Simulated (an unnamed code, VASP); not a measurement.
# Cross-check of CrTe2 between VASP and the unnamed code, part 2 of 2

One calculation is typed for both programs; each brings its own data sets. How far apart do they land? The structure shown is the end of the unnamed-code relaxation below.

VASP 6.6.1 and the unnamed code.

So far: The structure; the unnamed code: relaxation, PBEsol; VASP: single point, PBEsol.

## (3) VASP: single point, PBEsol (continued)

Level of this step: VASP Kohn-Sham DFT of a periodic cell, PBEsol, VASP PAW PBE potentials, recommended, no spin polarisation; plane waves and PAW (Cr_pv, Te) (VASP).

Numbers of over 12 decimals in the logs are rounded to 6 here.

Parts of OUTCAR (step 3):

```text
 ion  position               nearest neighbor table
   1  0.333  0.667  0.323-   2 2.60   2 2.60   2 2.60   3 2.60   3 2.60   3 2.60
   2  0.667  0.333  0.377-   1 2.60   1 2.60   1 2.60   3 3.40
   3  0.667  0.333  0.268-   1 2.60   1 2.60   1 2.60   2 3.40

----------------------------------------------------------------------------------------

  volume of cell :     312.8596

  direct lattice vectors                    reciprocal lattice vectors
     3.413725427  0.000000000  0.000000000     0.292935100  0.169126159  0.000000000
    -1.706862714  2.956372942  0.000000000     0.000000000  0.338252318  0.000000000
     0.000000000  0.000000000 31.000000000     0.000000000  0.000000000  0.032258065

 Following reciprocal coordinates:
            Coordinates               Weight
  0.000000  0.000000  0.000000      1.000000
  0.166667 -0.000000  0.000000      6.000000
  0.333333 -0.000000  0.000000      6.000000
  0.500000 -0.000000  0.000000      3.000000
  0.166667  0.166667  0.000000      6.000000
  0.333333  0.166667  0.000000     12.000000
  0.333333  0.333333  0.000000      2.000000
   k-points           NKPTS =      7   k-points in BZ     NKDIM =      7   number of bands    NBANDS=     19
   number of dos      NEDOS =    301   number of ions     NIONS =      3
   total plane-waves  NPLWV = 188160
   dimension x,y,z NGX =    28 NGY =   28 NGZ =  240
   dimension x,y,z NGXF=    56 NGYF=   56 NGZF=  480
   ions per type =               1   2
   NGX,Y,Z   is equivalent  to a cutoff of  13.64, 13.64, 12.87 a.u.
   NGXF,Y,Z  is equivalent  to a cutoff of  27.27, 27.27, 25.74 a.u.
 SYSTEM =  CrTe2
   PREC   = accura    normal or accurate (medium, high low for compatibility)
   ISTART =      0    job   : 0-new  1-cont  2-samecut
   ICHARG =      2    charge: 1-file 2-atom 10-const
[...]
ISYM   =      2    0-nonsym 1-usesym 2-fastsym
   POTIM  = 0.5000    time-step for ionic-motion
   TEBEG  =    0.0;   TEEND  =   0.0 temperature during run
   PSTRESS=    0.0 pullay stress
   NELECT =      24.0000    total number of electrons
   NUPDOWN=      -1.0000    fix difference up-down
   EMIN   =  10.00;   EMAX   =-10.00  energy-range for DOS
   EFERMI =   0.00;   METHOD = LEGACY
   ISMEAR =     0;   SIGMA  =   0.10  broadening in eV -4-tet -1-fermi 0-gaus
   EFERMI_NEDOS =   21; number of points for ismear=-14 and -15
   IALGO  =     38    algorithm
   IMIX   =      4    mixing-type and parameters
     AMIX     =   0.40;   BMIX     =  1.00
     AMIX_MAG =   1.60;   BMIX_MAG =  1.00
  volume/ion in A,a.u.               =     104.29       703.76
  Fermi-wavevector in a.u.,A,eV,Ry     =   0.695604  1.314501  6.583382  0.483865
  Thomas-Fermi vector in A             =   1.778422
   LORBIT       =      0    0 simple, 1 ext, 2 COOP (PROOUT), +10 PAW based schemes
   GGA     = PS    functional components
   LHFCALC =     F    Hartree Fock is set to
   AEXX    =    0.0000 exact exchange contribution
   IVDW    =     0    specifies the selected vdW correction
   LEPSILON=     F    determine dielectric tensor
   LRPA    =     F    only Hartree local field effects (RPA)
 non-spin polarized calculation
 Gauss-broadening in eV      SIGMA  =   0.10
  energy-cutoff  :      520.00
  volume of cell :      312.86
 maximum number of plane-waves:      8459
 NGX is ok and might be reduce to    28
   NGX = 13   NGY = 13   NGZ =115

 dipolmoment           0.000000      0.000000      0.000002 electrons x Angstroem

 number of electron      24.0000000 magnetization

 dipolmoment           0.000000      0.000000     -0.000001 electrons x Angstroem

 Free energy of the ion-electron system (eV)
  ---------------------------------------------------
  PAW double counting   =      2424.35677106    -2397.26590472
  entropy T*S    EENTRO =        -0.00000133
  ext. energy  EPLUGINS =         0.00000000
  ---------------------------------------------------
  free energy    TOTEN  =       -17.52422306 eV

  energy without entropy =      -17.52422173  energy(sigma->0) =      -17.52422239

 E-fermi :  -1.7703

 val. band max:       -2.0611031776   @ k =   0.3333   0.3333   0.0000
 cond. band min:      -1.4795015051   @ k =   0.3333   0.3333   0.0000
 fundamental gap:      0.5816016725
 Fermi energy:        -1.7703022816

 k-point     1 :       0.0000    0.0000    0.0000
  band No.  band energies     occupation
      1     -44.6881      2.00000
      2     -44.6204      2.00000
      3     -44.6204      2.00000
      4     -15.3200      2.00000
      5     -14.2569      2.00000
      6      -7.3015      2.00000
      7      -3.9627      2.00000
      8      -3.2929      2.00000
      9      -3.2929      2.00000
     10      -2.6963      2.00000
     11      -2.6963      2.00000
     12      -2.4181      2.00000
     13       1.3360      0.00000
     14       1.3360      0.00000
     15       1.3563      0.00000
     16       1.3563      0.00000
     17       2.0724      0.00000
     18       2.4562      0.00000
     19       2.8351      0.00000

 k-point     2 :       0.1667   -0.0000    0.0000
  band No.  band energies     occupation
      1     -44.6860      2.00000
      2     -44.6301      2.00000
      3     -44.6227      2.00000
      4     -14.9065      2.00000
      5     -13.8978      2.00000
      6      -6.8960      2.00000
      7      -4.1631      2.00000
      8      -4.1246      2.00000
      9      -3.1105      2.00000
     10      -3.0349      2.00000
     11      -2.9154      2.00000
     12      -2.4707      2.00000
     13      -0.3365      0.00000
     14      -0.1259      0.00000
     15       0.4897      0.00000
     16       1.2355      0.00000
     17       2.5218      0.00000
     18       2.9338      0.00000
     19       3.3104      0.00000

 k-point     3 :       0.3333   -0.0000    0.0000
  band No.  band energies     occupation
      1     -44.6819      2.00000
      2     -44.6494      2.00000
      3     -44.6273      2.00000
      4     -13.8159      2.00000
      5     -12.9560      2.00000
      6      -6.6025      2.00000
      7      -5.7907      2.00000
      8      -5.7215      2.00000
      9      -3.6346      2.00000
     10      -3.4092      2.00000
     11      -2.8166      2.00000
     12      -2.6890      2.00000
     13      -1.1064      0.00000
     14      -0.7138      0.00000
     15      -0.0312      0.00000
     16       1.0758      0.00000
     17       2.9339      0.00000
     18       3.7844      0.00000
     19       4.1893      0.00000

------------------------ aborting loop because EDIFF is reached ----------------------------------------

 vacuum level on the upper side and lower side of the slab       (xc-potential included)        -0.006        -0.006

  FORCE on cell =-STRESS in cart. coord.  units (eV):
  Direction    XX          YY          ZZ          XY          YZ          ZX
  --------------------------------------------------------------------------------------
  augment    37.94428    37.94430    35.49397     0.00001    -0.00000     0.00000
  -------------------------------------------------------------------------------------
  Total       -0.0001308     -0.0001308      0.0412018      0.0000000      0.0000000      0.0000000
  in kB       -0.0006701     -0.0006701      0.2109973      0.0000000      0.0000000      0.0000000
  external PRESSURE =       0.0698857 kB  Pullay stress =       0.0000000 kB

 VOLUME and BASIS-vectors are now :
 -----------------------------------------------------------------------------
  energy-cutoff  :      520.00
  volume of cell :      312.86
      direct lattice vectors                 reciprocal lattice vectors
     3.413725427  0.000000000  0.000000000     0.292935100  0.169126159  0.000000000
    -1.706862714  2.956372942  0.000000000     0.000000000  0.338252318  0.000000000
     0.000000000  0.000000000 31.000000000     0.000000000  0.000000000  0.032258065

 POSITION                                       TOTAL-FORCE (eV/Angst)
 -----------------------------------------------------------------------------------
     -0.00000      1.97092     10.00000         0.000000      0.000000     -0.000000
      1.70686      0.98546     11.69887        -0.000000     -0.000000      0.013771
      1.70686      0.98546      8.30113         0.000000     -0.000000     -0.013771
 -----------------------------------------------------------------------------------
    total drift:                                0.000000     -0.000000      0.000080

  FREE ENERGIE OF THE ION-ELECTRON SYSTEM (eV)
  ---------------------------------------------------
  free  energy   TOTEN  =       -17.5242230591 eV

  energy  without entropy=      -17.5242217269  energy(sigma->0) =      -17.52422239

 vacuum level on the upper side and lower side of the slab         2.804         2.804

[... 4 further parts left out ...]
```

This run has no spin polarisation, so a moment on Cr, if there is one, isn't seen.

## (4) Comparison

Known differences besides the potentials themselves: the unnamed code cuts the interaction across the vacuum, VASP repeats the sheet with a dipole correction (LDIPOL); the data sets hold 46 valence electrons in the unnamed code (on its PAW soft_1 files) and 24 in VASP; the unnamed code makes its cores anew for this functional, VASP keeps those of its PBE data sets; the unnamed code takes its cutoff from its data sets, VASP runs at 520 eV. Total energies have different zeros and are not compared.

The two programs side by side:

| quantity | unnamed code | VASP | difference |
| --- | --- | --- | --- |
| gap on the k mesh (eV) | 0.585 | 0.582 | +0.003 |

The largest component of a force difference here is 13 meV/Å. A gap on the mesh is an upper bound, since the band edges may lie between its points. Where the cell holds vacuum, a pressure given here is an average over it and none of the material.

## (5) Outcome

```yaml
difference_in_gap_on_the_k_mesh_single_point_pbesol: 0.0034 eV
r_m_s_force_difference_single_point_pbesol: 6.1 meV/Å
```

The r.m.s. force difference is 6.1 meV/Å (single point, PBEsol), within the 12 meV/Å picked in this series as the mark of a large difference. The data sets hold unlike numbers of valence electrons (46 in the unnamed code and 24 in VASP), so part of the differences may come from the potentials. Such differences can come from data sets, numerical settings and the points named under the comparisons, not from the functional's error against experiment.

Wall times of the underlying runs (PBEsol, CrTe2, 3 atoms, k-mesh 6×6×1), on shared hosts:

| program | run | cutoff | hardware | wall time |
| --- | --- | --- | --- | --- |
| VASP | SCF | 520 eV | 1 MPI rank of an x86-64 processor (model not recorded) | not given |
| unnamed code | cell relaxation | 420 eV | 8 threads of Arm Neoverse V1 | 8.1 s |

[Lines on the potential files, build, host, timing and source positions are cut from VASP's logs without a mark.]

[Logs are printed without paths, hosts, clocks, repeated set-up lines and the standing remarks that a program may print on its own settings, such as how far it seeks lower states.]

[Hosts, paths, dates, database ids (printed as entryN), source tags and the programs' standing remarks are cut or masked in the printed files.]

[VASP runs that did not converge can be left out without a line of their own.]
